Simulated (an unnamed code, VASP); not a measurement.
# Te2W: VASP beside the unnamed code, part 3 of 3

One calculation is typed for both programs; each brings its own data sets. How far apart do they land? The cell is taken from a series of runs on this material, whose earlier steps may have relaxed, scaled, displaced or heated it; both programs get it as it stands.

VASP 6.6.1 and the unnamed code.

So far: The structure; the unnamed code: zone-centre phonons, PBEsol, pair 1; VASP: zone-centre phonons, PBEsol, pair 1; Differences.

## 5. VASP: zone-centre phonons, PBEsol, pair 2

Level of this step: PBEsol, no spin polarisation; plane waves and PAW (W, Te) (VASP).

Second derivatives magnify differences that forces hide, and they need a tight electronic threshold.

File INCAR:

```
SYSTEM = Te2W
PREC = Accurate
ENCUT = 600
EDIFF = 1E-08
NELM = 120
ISMEAR = 0
SIGMA = 0.01
LREAL = .FALSE.
ALGO = Normal
GGA = PS
NBANDS = 15
LASPH = .TRUE.
LORBIT = 11
LWAVE = .FALSE.
LCHARG = .FALSE.
ISIF = 2
IBRION = 8
GGA_COMPAT = .FALSE.
EFERMI = MIDGAP
NELMDL = -8
KPAR = 2
```

File POSCAR:

```
Te2W
1.0
    3.6700246727      0.0000000000      0.0000000000
   -1.8350123364      3.1783345991      0.0000000000
    0.0000000000      0.0000000000     31.0000000000
W Te
1 2
Direct
    0.3333333333      0.6666666667      0.3225806452
    0.6666666666      0.3333333334      0.3788389638
    0.6666666666      0.3333333334      0.2663223266
```

File KPOINTS:

```
Automatic mesh
0
Gamma
9 9 1
0 0 0
```

Potentials, in the order of the species: W and Te (PBE family, release 64).

Run with:

```
$ mpirun -np 2 vasp_std
```

Numbers of over 12 decimals in the logs are rounded to 6 here.

The log of the run:

```text
[banner, memory and clock lines left out]
running    2 mpi-ranks, on    1 nodes
[...]
[... a notice as in an earlier step ...]

 LDA part: xc-table for (Slater+PW92), standard interpolation
 POSCAR, INCAR and KPOINTS ok, starting setup
[...]
entering main loop
       N       E                     dE             d eps       ncg     rms          rms(c)
DAV:   1     0.124765872225E+03    0.12477E+03   -0.53694E+03   360   0.896E+02
DAV:   2    -0.576717472472E+01   -0.13053E+03   -0.12163E+03   615   0.142E+02
DAV:   3    -0.212456746057E+02   -0.15478E+02   -0.15263E+02   521   0.594E+01
DAV:   4    -0.217324725812E+02   -0.48680E+00   -0.48309E+00   474   0.138E+01
[...]
DAV:  31    -0.209163861970E+02   -0.29823E-07    0.14541E-09   278   0.547E-05    0.693E-05
DAV:  32    -0.209163862082E+02   -0.11208E-07    0.15302E-09   306   0.398E-05    0.535E-05
DAV:  33    -0.209163862095E+02   -0.12637E-08    0.16082E-09   292   0.197E-05
   1 F= -.20916386E+02 E0= -.20916386E+02  d E =0.000000E+00
[...]
RMM:  10    -0.393727231385E-01    0.49515E-07    0.42495E-08  2212   0.284E-05    0.223E-05
RMM:  11    -0.393726516113E-01    0.71527E-07    0.77334E-09  2068   0.201E-05    0.237E-06
RMM:  12    -0.393726498695E-01    0.17418E-08   -0.33115E-09  2320   0.570E-06    0.290E-06
 first order change of Fermi-energy   0.12120E-03
 force on displaced ion       2 direction 1 :  -6.814   0.000   0.000
 Linear response progress:
  Degree of freedom:   4/  4
       N       E                     dE             d eps       ncg     rms          rms(c)
RMM:   1    -0.829527090278E-01   -0.82953E-01    0.54128E-02   808   0.112E+00
RMM:   2    -0.820327869869E-01    0.91992E-03   -0.25156E-03   584   0.313E-01    0.186E-01
RMM:   3    -0.818342553501E-01    0.19853E-03   -0.54539E-04   601   0.132E-01    0.164E-01
RMM:   4    -0.817871998467E-01    0.47056E-04   -0.14115E-04   594   0.537E-02    0.891E-02
[...]
RMM:  17    -0.817995661520E-01   -0.42674E-07   -0.51809E-09   673   0.386E-05    0.587E-06
RMM:  18    -0.817995851352E-01   -0.18983E-07    0.24210E-08   660   0.204E-05    0.645E-06
RMM:  19    -0.817995890369E-01   -0.39017E-08   -0.21377E-08   588   0.689E-06    0.431E-06
 first order change of Fermi-energy   0.14822E+01
 force on displaced ion       2 direction 3 :  -0.000   0.000 -13.005
 Linear response finished
```

Parts of OUTCAR (step 5):

```text
  Total       -3.5595585     -3.5595585     -0.1540547      0.0000000     -0.0000000     -0.0000000
  in kB      -15.7716242    -15.7716242     -0.6825827      0.0000000     -0.0000000     -0.0000000
  external PRESSURE =     -10.7419437 kB  Pullay stress =       0.0000000 kB

 POSITION                                       TOTAL-FORCE (eV/Angst)
 -----------------------------------------------------------------------------------
     -0.00000      2.11889     10.00000        -0.000000     -0.000000      0.000000
      1.83501      1.05944     11.74401         0.000000      0.000000     -0.042650
      1.83501      1.05944      8.25599        -0.000000      0.000000      0.042650
 -----------------------------------------------------------------------------------
    total drift:                                0.000000     -0.000000      0.000004

[... 1 part as in an earlier step ...]

[... 1 further part left out ...]
```

## 6. The unnamed code: zone-centre phonons, PBEsol, pair 2

The same cell, functional and mesh now go to the unnamed code, which takes its cutoff from its data sets.

The cell is taken from a series of runs on this material, whose earlier steps may have relaxed, scaled, displaced or heated it; both programs get it as it stands.

File input.yaml:

```yaml
crystal:
  lattice:
    - [3.6700246727, 0.0, 0.0]
    - [-1.8350123364, 3.1783345991, 0.0]
    - [0.0, 0.0, 31.0]
  atoms:
    - { symbol: W, position: [0.3333333333, 0.6666666667, 0.3225806452] }
    - { symbol: Te, position: [0.6666666667, 0.3333333333, 0.3788389638] }
    - { symbol: Te, position: [0.6666666667, 0.3333333333, 0.2663223266] }
  periodic: [true, true, false]
kpoints:
  mp_grid: { grid: [9, 9, 1] }
hamiltonian:
  xc: pbesol
  pseudopotentials: { kind: paw, paw: { folder: soft_1 }, xc_functional: pbe }
scf:
  occupations: { method: fixed }
output:
  eigenvalues: true
phonons:
  method: dfpt
```

Run with:

```
$ dft run input.yaml --threads 4 --pin off --max-ram 16384MiB --backend cpu --events-out ev --progress --plain --runs-dir out
```

The log of the run:

```text
[...]
Crystal: 3 atoms, lattice volume = 361.602 Å³
Basis set: ecut = 420 eV, 7039 PW (Γ), exchange–correlation on 50×50×432 points (8 copies of the dense FFT grid, shifted against one another)
Bands: 28, of which v1, the nominal top of the filled ones, is band 23 counted from 1 (22 counted from 0)
Symmetry: 12 space group operations
[...]
k-point 2: bands = [... 19 lower, -6.7526, -6.5470, -5.9250, -5.5129, -3.1110, -2.6999, -2.6705, -1.4773, ... 1 higher]
  k-point 24: bands = [... 19 lower, -7.7295, -7.3849, -6.0741, -5.4752, -3.4377, -3.2848, -2.5534, -1.0724, ... 1 higher]
[...]
ASR residual: 1.340e-4 → 0.000e0 eV/Å²; symmetrization residual: 7.782e-5 eV/Å²
[...]
ASR residual per site (eV/Å²): 1.34e-4 2.24e-5 3.33e-5
  Γ frequencies (cm⁻¹): 0.00 0.00 0.00 118.45 118.45 177.93 190.41 190.41 236.38
[...]
[key lines of the parts left out:]
SCF converged after 12 iterations
Free energy (F): -24060.801602 eV
Fermi energy:    -4.964826 eV
```

The job ended after 55 s (4 threads of Arm Neoverse V2, shared host; peak memory 1.3 GiB).

## 7. Side by side

What differs besides the data sets and the points named for the pairs above, as far as they apply: the data sets hold 46 valence electrons in the unnamed code (on its PAW soft_1 files) and 18 in VASP. Total energies have different zeros and are not compared.

Both answers:

```csv
quantity,unnamed code,VASP,difference
optical mode 1 to 2 (cm⁻¹),118.5,118.2,+0.22 %
optical mode 3 (cm⁻¹),177.9,179.2,-0.68 %
optical mode 4 to 5 (cm⁻¹),190.4,189.7,+0.35 %
optical mode 6 (cm⁻¹),236.4,236.1,+0.14 %
```

Modes are paired by rising frequency, not by their patterns, so a pair may set unlike modes beside each other; they are those without the splitting of longitudinal modes. Where the cell holds vacuum, a pressure given here is an average over it and none of the material.

## 8. Summary of results

| Property | Result |
| --- | --- |
| r.m.s. difference of the optical zone-centre modes, each program's sorted by frequency (zone-centre phonons, PBEsol, pair 1) | 0.65 cm⁻¹ |
| difference in optical mode 3 (zone-centre phonons, PBEsol, pair 1) | -0.7 % |
| r.m.s. difference of the optical zone-centre modes, each program's sorted by frequency (zone-centre phonons, PBEsol, pair 2) | 0.66 cm⁻¹ |
| difference in optical mode 3 (zone-centre phonons, PBEsol, pair 2) | -0.7 % |

In words: The r.m.s. difference of the optical zone-centre modes, each program's sorted by frequency is 0.65 cm⁻¹ (zone-centre phonons, PBEsol, pair 1). The data sets hold unlike numbers of valence electrons (46 in the unnamed code and 18 in VASP), so part of the differences may come from the potentials. Among the rows given in per cent, the largest difference of the zone-centre phonons, PBEsol, pair 1 pair is in optical mode 3, -0.7 %. Among the rows given in per cent, the largest difference of the zone-centre phonons, PBEsol, pair 2 pair is in optical mode 3, -0.7 %. Such differences can come from data sets, numerical settings and the points named under the comparisons, not from the functional's error against experiment.

[Lines on the potential files, build, host, timing and source positions are cut from VASP's logs without a mark.]

[Logs are printed without paths, hosts, clocks, repeated set-up lines and the standing remarks that a program may print on its own settings, such as how far it seeks lower states.]

[Hosts, paths, dates, database ids (printed as entryN), source tags and the programs' standing remarks are cut or masked in the printed files.]

[VASP runs that did not converge can be left out without a line of their own.]
